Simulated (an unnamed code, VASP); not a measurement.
# Cross-check of CoIBr (1T-CoBrI monolayer) between VASP and the unnamed code, part 2 of 2

One calculation is typed for both programs; each brings its own data sets. How far apart do they land? The structure shown is the start of the unnamed-code relaxation below; VASP solves that cell, so the two are compared at the walk's first step.

VASP 6.6.1 and the unnamed code.

So far: The structure; the unnamed code: relaxation, PBE with D3(BJ).

**3. VASP: single point, PBE with D3(BJ), start cell**

Level of this step: PBE with D3(BJ), spin-polarised from a ferromagnetic start; plane waves and PAW (I, Co, Br) (VASP).

The same cell, functional, mesh and smearing now go to VASP, with its own data sets.

Lines of VASP's logs that name or quote its potential files are left out.

INCAR reads:

```
SYSTEM = CoIBr
PREC = Accurate
ENCUT = 520
EDIFF = 1E-06
NELM = 200
ISMEAR = -1
SIGMA = 0.05
LREAL = .FALSE.
ALGO = Normal
GGA = PE
IVDW = 12
NBANDS = 20
ISPIN = 2
MAGMOM = -0.01 0.94 0.03
LASPH = .TRUE.
LMAXMIX = 4
LORBIT = 11
LWAVE = .FALSE.
LCHARG = .FALSE.
ISIF = 2
LDIPOL = .TRUE.
IDIPOL = 3
DIPOL = 0.5 0.5 0.502
LVHAR = .TRUE.
GGA_COMPAT = .FALSE.
NELMDL = -8
KPAR = 2
```

POSCAR reads:

```
CoIBr
1.0
    3.6802010000      0.0000000000      0.0000000000
   -1.8401000000      3.1871480000      0.0000000000
    0.0000000000      0.0000000000     36.3626390000
I Co Br
1 1 1
Direct
    0.6666665378      0.3333334379      0.4633877096
    0.9999998711      0.0000001046      0.5049295240
    0.3333332045      0.6666667712      0.5366122904
```

KPOINTS reads:

```
Automatic mesh
0
Gamma
12 12 1
0 0 0
```

The projector-augmented-wave data sets are I, Co and Br (PBE family, release 64).

Started as:

```console
> mpirun -np 2 vasp_std
```

Numbers of over 12 decimals in the logs are rounded to 6 here.

The log of the run:

```text
[banner, memory and clock lines left out]
running    2 mpi-ranks, on    1 nodes
 distrk:  each k-point on    1 cores,    2 groups
 distr:  one band on    1 cores,    1 groups

 POSCAR found type information on POSCAR I CoBr
 POSCAR found :  3 types and       3 ions
 LDA part: xc-table for (Slater+PW92), standard interpolation
 POSCAR, INCAR and KPOINTS ok, starting setup
 FFT: planning ... GRIDC
 FFT: planning ... GRID_SOFT
 FFT: planning ... GRID
 WAVECAR not read
 entering main loop
       N       E                     dE             d eps       ncg     rms          rms(c)
DAV:   1     0.177905832322E+03    0.17791E+03   -0.66073E+03  1520   0.770E+02
DAV:   2     0.151475589845E+02   -0.16276E+03   -0.15193E+03  2148   0.183E+02
DAV:   3    -0.985984831384E+01   -0.25007E+02   -0.24479E+02  1972   0.747E+01
DAV:   4    -0.107963926891E+02   -0.93654E+00   -0.93381E+00  2040   0.178E+01
DAV:   5    -0.108192791994E+02   -0.22887E-01   -0.22883E-01  2344   0.271E+00
DAV:   6    -0.108194917972E+02   -0.21260E-03   -0.21259E-03  2132   0.241E-01
DAV:   7    -0.108195018831E+02   -0.10086E-04   -0.10086E-04  2400   0.458E-02
DAV:   8    -0.108195019377E+02   -0.54626E-07   -0.54695E-07  1860   0.414E-03    0.115E+01
DAV:   9    -0.116112670710E+02   -0.79177E+00   -0.10417E+01  1872   0.459E+01    0.117E+01
DAV:  10    -0.105786537313E+02    0.10326E+01   -0.99783E+00  2032   0.577E+01    0.609E+00
DAV:  11    -0.104204507719E+02    0.15820E+00   -0.82359E-01  2092   0.958E+00    0.257E+00
DAV:  12    -0.103918418508E+02    0.28609E-01   -0.11239E-01  2252   0.429E+00    0.775E-01
DAV:  13    -0.103942878703E+02   -0.24460E-02   -0.13295E-02  2104   0.694E-01    0.361E-01
DAV:  14    -0.103961218305E+02   -0.18340E-02   -0.14865E-03  2080   0.331E-01    0.190E-01
[...]
DAV:  28    -0.103986831592E+02   -0.18978E-03   -0.13301E-06  1768   0.314E-03    0.108E-03
DAV:  29    -0.103987567046E+02   -0.73545E-04   -0.24910E-07  1648   0.186E-03    0.131E-03
DAV:  30    -0.103988268493E+02   -0.70145E-04   -0.23634E-07  1672   0.159E-03    0.976E-04
DAV:  31    -0.103988598470E+02   -0.32998E-04   -0.10270E-07  1680   0.124E-03    0.659E-04
DAV:  32    -0.103988677612E+02   -0.79142E-05   -0.12652E-08  1600   0.533E-04    0.320E-04
DAV:  33    -0.103988738935E+02   -0.61324E-05   -0.15034E-08  1500   0.370E-04    0.132E-04
DAV:  34    -0.103988761586E+02   -0.22650E-05   -0.44816E-09  1732   0.312E-04    0.766E-05
DAV:  35    -0.103988769916E+02   -0.83305E-06   -0.22245E-09  1560   0.162E-04
   1 F= -.11133784E+02 E0= -.11124026E+02  d E =-.195167E-01  mag=     1.0003
```

Hardware: 2 MPI ranks of Intel Xeon Platinum 8488C (Sapphire Rapids), shared host.

Parts of OUTCAR (step 3):

```text
ion  position               nearest neighbor table
   1  0.667  0.333  0.463-   2 2.61   2 2.61   2 2.61
   2  1.000  0.000  0.505-   3 2.42   3 2.42   3 2.42   1 2.61   1 2.61   1 2.61
   3  0.333  0.667  0.537-   2 2.42   2 2.42   2 2.42

  LATTYP: Found a hexagonal cell.
 ALAT       =     3.6802010000
 C/A-ratio  =     9.8806122274

 Subroutine GETGRP returns: Found  6 space group operations
 (whereof  6 operations were pure point group operations)

The static configuration has the point symmetry C_3v.

 Found     19 irreducible k-points:

   k-points           NKPTS =     19   k-points in BZ     NKDIM =     19   number of bands    NBANDS=     20

   dimension x,y,z NGX =    28 NGY =   28 NGZ =  270
   dimension x,y,z NGXF=    56 NGYF=   56 NGZF=  540

   ENCUT  =  520.0 eV  38.22 Ry    6.18 a.u.   6.84  6.84 67.61*2*pi/ulx,y,z

   NELECT =      23.0000    total number of electrons

 k-points in reciprocal lattice and weights: Automatic mesh
   0.00000000  0.00000000  0.00000000       0.007
   0.08333333  0.00000000  0.00000000       0.042
   0.16666667  0.00000000  0.00000000       0.042
   0.25000000 -0.00000000  0.00000000       0.042
   0.33333333  0.00000000  0.00000000       0.042
   0.41666667  0.00000000  0.00000000       0.042
   0.50000000 -0.00000000  0.00000000       0.021
   0.08333333  0.08333333  0.00000000       0.042
   0.16666667  0.08333333  0.00000000       0.083
[...]
0.33333333  0.25000000  0.00000000       0.083
   0.33333333  0.33333333  0.00000000       0.014

 dipolmoment           0.000000      0.000000      0.036707 electrons x Angstroem

 average (electrostatic) potential at core
       1 -99.8090       2 -91.2261       3 -69.6293

 E-fermi :  -2.9313

 spin component 1
 k-point     1 :       0.0000    0.0000    0.0000
  band No.  band energies     occupation
    ...
      7      -4.6872      1.00000
      8      -4.6872      1.00000
      9      -4.3890      1.00000
     10      -4.3890      1.00000
     11      -3.9511      1.00000
     12      -2.3326      0.00001
     13      -2.3326      0.00001
     14       0.3903      0.00000
     15       1.2301      0.00000
     16       1.5217      0.00000
    ...

 k-point     2 :       0.0833    0.0000    0.0000
  band No.  band energies     occupation
    ...
      7      -5.1826      1.00000
      8      -4.9632      1.00000
      9      -4.4038      1.00000
     10      -4.1806      1.00000
     11      -3.8111      1.00000
     12      -2.6491      0.00353
     13      -2.4100      0.00003
     14       0.6066      0.00000
     15       1.3821      0.00000
     16       1.6904      0.00000
    ...

 k-point     3 :       0.1667    0.0000    0.0000
  band No.  band energies     occupation
    ...
      8      -5.1955      1.00000
      9      -4.4222      1.00000
     10      -4.0036      1.00000
     11      -3.7355      1.00000
     12      -3.1872      0.99405
     13      -2.5602      0.00060
     14       1.0469      0.00000
     15       1.6776      0.00000
     16       1.9969      0.00000
     17       2.1133      0.00000
    ...

 k-point     4 :       0.2500   -0.0000    0.0000
  band No.  band energies     occupation
    ...
      8      -5.2998      1.00000
      9      -4.4416      1.00000
     10      -3.9990      1.00000
     11      -3.8480      1.00000
     12      -3.3257      0.99963
     13      -2.6454      0.00327
     14       1.3300      0.00000
     15       1.6604      0.00000
     16       2.2028      0.00000
     17       2.5051      0.00000
    ...

 k-point     5 :       0.3333    0.0000    0.0000
  band No.  band energies     occupation
    ...
      8      -5.7075      1.00000
      9      -4.4769      1.00000
     10      -4.1097      1.00000
     11      -3.9586      1.00000
     12      -3.1432      0.98576
     13      -2.6439      0.00318
     14       0.8548      0.00000
     15       2.0391      0.00000
     16       2.4791      0.00000
     17       3.1848      0.00000
    ...

 k-point     6 :       0.4167    0.0000    0.0000
  band No.  band energies     occupation
    ...
      7      -6.1778      1.00000
      8      -6.1267      1.00000
      9      -4.4968      1.00000
     10      -4.2210      1.00000
     11      -4.0862      1.00000
     12      -2.9234      0.46062
     13      -2.6172      0.00187
     14       0.5133      0.00000
     15       2.0275      0.00000
     16       2.7757      0.00000
    ...

 Edisp (eV)   -0.73491

  Total       1.50987     1.50987     1.94612     0.00000     0.00000     0.00000
  in kB       5.67181     5.67181     7.31057     0.00000     0.00000     0.00000
  external pressure =        6.22 kB  Pullay stress =        0.00 kB

  energy-cutoff  :      520.00
  volume of cell :      426.51
      direct lattice vectors                 reciprocal lattice vectors
     3.680201000  0.000000000  0.000000000     0.271724289  0.156880027  0.000000000
    -1.840100000  3.187148000  0.000000000     0.000000000  0.313760139  0.000000000
     0.000000000  0.000000000 36.362639000     0.000000000  0.000000000  0.027500754

 POSITION                                       TOTAL-FORCE (eV/Angst)
 -----------------------------------------------------------------------------------
      1.84010      1.06238     16.85000        -0.000000      0.000000     -0.394794
      3.68020      0.00000     18.36057         0.000000     -0.000000     -0.779595
     -0.00000      2.12477     19.51264        -0.000000      0.000000      1.174389
 -----------------------------------------------------------------------------------
    total drift:                                0.000705     -0.000352     -0.000289

  FREE ENERGIE OF THE ION-ELECTRON SYSTEM (eV)
  ---------------------------------------------------
  free  energy   TOTEN  =       -11.1337839060 eV

  energy  without entropy=      -11.1142672310  energy(sigma->0) =      -11.12402557

 vacuum level on the upper side and lower side of the slab         2.012         1.446

 total charge
# of ion       s       p       d       tot
------------------------------------------
    1        1.519   2.737   0.054   4.310
    2        0.345   0.405   7.410   8.159
    3        1.614   3.218   0.053   4.886
--------------------------------------------------
tot          3.478   6.360   7.517  17.356

 magnetization (x)
# of ion       s       p       d       tot
------------------------------------------
    1        0.006  -0.014   0.007  -0.001
    2        0.004   0.005   0.894   0.903
    3        0.009   0.024   0.002   0.035
--------------------------------------------------
tot          0.019   0.015   0.902   0.936

[... 6 further parts left out ...]
```

The cell holds one magnetic atom, so no antiferromagnetic order fits into it.

**4. Differences**

Known differences besides the potentials themselves: VASP starts from the moments at which the unnamed code ended; the unnamed code cuts the interaction across the vacuum, VASP repeats the sheet with a dipole correction (LDIPOL); the data sets hold 41 valence electrons in the unnamed code (on its PAW soft_1 files) and 23 in VASP; the cutoff is 420 eV in the unnamed code and 520 eV in VASP. Total energies have different zeros and are not compared.

Forces (eV/Å; atoms numbered as in POSCAR):

```tsv
atom	unnamed code x, y, z	VASP x, y, z
I1	0.000, 0.000, -0.401	0.000, 0.000, -0.395
Co2	0.000, 0.000, -0.770	0.000, 0.000, -0.780
Br3	0.000, 0.000, 1.171	0.000, 0.000, 1.174
```

The forces differ by 4.0 meV/Å r.m.s., which is 0.8 % of the r.m.s. force of 0.488 eV/Å (both taken over all components). Moments aren't recorded for both runs of this pair, so they may hold unlike magnetic states. Where the cell holds vacuum, a pressure given here is an average over it and none of the material.

**5. Summary of results**

- r.m.s. force difference (single point, PBE with D3(BJ), start cell): 0.82 % of the r.m.s. force

In words: The r.m.s. force difference is 0.82 % of the r.m.s. force (single point, PBE with D3(BJ), start cell), within the 3 % picked in this series as the mark of a large difference. The data sets hold unlike numbers of valence electrons (41 in the unnamed code and 23 in VASP), so part of the differences may come from the potentials. How closely two codes agree says nothing of how well the functional describes the real material.

[Lines on the potential files, build, host, timing and source positions are cut from VASP's logs without a mark.]

[Logs are printed without paths, hosts, clocks, repeated set-up lines and the standing remarks that a program may print on its own settings, such as how far it seeks lower states.]

[Hosts, paths, dates, database ids (printed as entryN), source tags and the programs' standing remarks are cut or masked in the printed files.]

[VASP runs that did not converge can be left out without a line of their own.]
